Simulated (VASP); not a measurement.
All values below come from PBE GGA, VASP's PBE PAW potentials (set 64) (plane waves; VASP 6.6.1).

A VASP calculation is set up with these files.

### KPOINTS
```
Regular mesh
0
gamma
  8 8 8
0 0 0
```

**INCAR**
```
# general
SYSTEM  = PbSe
PREC    = Accurate
ENCUT   = 500
LREAL   = F   # projection in real space or not
LASPH   = T   # aspherical one-centre terms

# electronic loop
EDIFF   = 1E-6   # SCF stop (eV)
NELM    = 100
ALGO    = Normal   # blocked Davidson
LMAXMIX = 4

# smearing
ISMEAR  = 0   # Gaussian
SIGMA   = 0.05   # width (eV)

# functional
GGA     = PE   # PBE

# ions
IBRION  = 2
NSW     = 40
ISIF    = 3   # ions, shape and volume
EDIFFG  = -0.02   # ionic stop
PSTRESS = 200

# output
LWAVE   = F
LCHARG  = F
```

### POSCAR
```
PbSe
1.0
  0.0000000000   2.8605761174   2.8605761174
  2.8605761174   0.0000000000   2.8605761174
  2.8605761174   2.8605761174   0.0000000000
Pb Se
1 1
Cartesian
  5.7211522348   5.7211522348   5.7211522348
  2.8605761174   2.8605761174   2.8605761174
```

POTCAR, in this order: Pb_d Se (PBE.64 set). Program: vasp_std.

What VASP printed:

**OSZICAR**
```
       N       E                     dE             d eps       ncg     rms          rms(c)
DAV:   1     0.159966435936E+03    0.15997E+03   -0.98052E+03   812   0.149E+03
DAV:   2     0.422124927462E+01   -0.15575E+03   -0.15228E+03   860   0.362E+02
DAV:   3    -0.749530806190E+01   -0.11717E+02   -0.11674E+02  1076   0.104E+02
DAV:   4    -0.771970097183E+01   -0.22439E+00   -0.22432E+00   900   0.162E+01
DAV:   5    -0.772692851760E+01   -0.72275E-02   -0.72273E-02  1138   0.293E+00    0.372E+00
DAV:   6    -0.754302591494E+01    0.18390E+00   -0.40630E-01  1248   0.661E+00    0.232E+00
DAV:   7    -0.753369762648E+01    0.93283E-02   -0.10750E-01  1008   0.221E+00    0.971E-01
DAV:   8    -0.753514182848E+01   -0.14442E-02   -0.97581E-03   962   0.144E+00    0.978E-02
DAV:   9    -0.753516923235E+01   -0.27404E-04   -0.80284E-04  1162   0.425E-01    0.698E-02
DAV:  10    -0.753518173368E+01   -0.12501E-04   -0.10710E-04   950   0.115E-01    0.214E-02
DAV:  11    -0.753518651989E+01   -0.47862E-05   -0.48014E-05  1060   0.968E-02    0.208E-02
DAV:  12    -0.753518478094E+01    0.17390E-05   -0.36100E-06   944   0.154E-02    0.420E-03
DAV:  13    -0.753518462769E+01    0.15325E-06   -0.83951E-07   484   0.127E-02
   1 F= -.16911883E+01 E0= -.16911883E+01  d E =-.169119E+01
```

File OUTCAR:
```
------------------------ aborting loop because EDIFF is reached ----------------------------------------
  FORCE on cell =-STRESS in cart. coord.  units (eV):
  Direction    XX          YY          ZZ          XY          YZ          ZX
  --------------------------------------------------------------------------------------
  Total        5.8304799      5.8304799      5.8304799      0.0000000      0.0000000      0.0000000
  in kB      199.5374266    199.5374266    199.5374266      0.0000000      0.0000000      0.0000000
  external PRESSURE =      -0.4625734 kB  Pullay stress =     200.0000000 kB
  volume of cell :       46.82
      direct lattice vectors                 reciprocal lattice vectors
     0.000000000  2.860576117  2.860576117    -0.174789965  0.174789965  0.174789965
     2.860576117  0.000000000  2.860576117     0.174789965 -0.174789965  0.174789965
     2.860576117  2.860576117  0.000000000     0.174789965  0.174789965 -0.174789965
  FREE ENERGIE OF THE ION-ELECTRON SYSTEM (eV)
  ---------------------------------------------------
  free  energy   TOTEN  =        -7.5351846277 eV

  energy  without entropy=       -7.5351846277  energy(sigma->0) =       -7.53518463
  enthalpy is  TOTEN    =        -1.6911883011 eV   P V=        5.8439963266

 reached required accuracy - stopping structural energy minimisation
```
(Selected blocks of OUTCAR.)

The compound is PbSe in the rock salt structure. It was relaxed first under an external pressure of 20 GPa. Real PbSe has left the rock salt structure at this pressure; here symmetry holds the cell in it.
